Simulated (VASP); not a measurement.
VASP runs on KNbO$_{3}$ (space group Pm-3m) share one base input (PBEsol GGA, plane waves, VASP's PBE PAW potentials (set 64)) and change the settings named in each case.

### INCAR
```
SYSTEM = KNbO3
ISIF = 2   ! forces and stress, cell fixed
NELM = 100   ! most electronic steps
LCHARG = F
ENCUT = 400   ! plane-wave cut-off (eV)
EDIFF = 1E-6   ! SCF stop (eV)
LWAVE = F
SIGMA = 0.02   ! width (eV)
PREC = Accurate
LREAL = F   ! projection in real space or not
ISMEAR = -1
ALGO = Normal   ! blocked Davidson
LMAXMIX = 4   ! l cut-off of mixed one-centre charges
LASPH = T   ! aspherical one-centre terms
GGA = PS   ! PBEsol
```

File KPOINTS:
```
kpoints
0
G
  6 6 6
0 0 0
```

### POSCAR
```
KNbO3
4.0216080
  1.0000000000   0.0000000000   0.0000000000
  0.0000000000   1.0000000000   0.0000000000
  0.0000000000   0.0000000000   1.0000000000
K Nb O
1 1 3
Direct
  0.0000000000   0.0000000000   0.0000000000
  0.5000000000   0.5000000000   0.5000000000
  0.5000000000   0.0000000000   0.5000000000
  0.0000000000   0.5000000000   0.5000000000
  0.5000000000   0.5000000000   0.0000000000
```

POTCAR, in this order: K_sv Nb_sv O (PBE.64 set). Program: vasp_std.

| change | E(σ→0) (eV/atom) | pressure (GPa) | gap on the mesh (eV) |
|---|---|---|---|
| base run | -8.1438 | -9.63 | 1.47 |
| GGA removed, POTCAR K_sv Nb_sv O (LDA.64 set) | -8.5658 | -13.70 | 1.44 |
| GGA_COMPAT = .FALSE., LNONCOLLINEAR = .TRUE., LSORBIT = .TRUE., MAGMOM = 0.0 0.0 0.0 0.0 0.0 0.0 0.0 0.0 0.0 0.0 0.0 0.0 0.0 0.0 0.0, program vasp_ncl | -8.1603 | -9.64 | 1.42 |
| KPOINTS 4×4×4 Γ-centred mesh | -8.1370 | -9.67 | 1.45 |
| LDAU = .TRUE., LDAUJ = 0 0 0, LDAUL = -1 2 -1, LDAUTYPE = 2, LDAUU = 0 2.0 0 | -7.8359 | -8.28 | 1.69 |
 Energies of different potentials or functionals have different zeros.  At 400 eV the pressure can carry a Pulay error.

Left out are runs that ran out of time, are held back, or changed the cell or the kind of run, fixed moments of cells without a moment, rows past the twelfth, gaps on odd meshes, pressures of charged cells and columns that move by less than the noise.

The structure is a typed KNbO3 crystal (Pm-3m). The cell was not relaxed at this level, its lattice was scaled by up to 2.5 %.
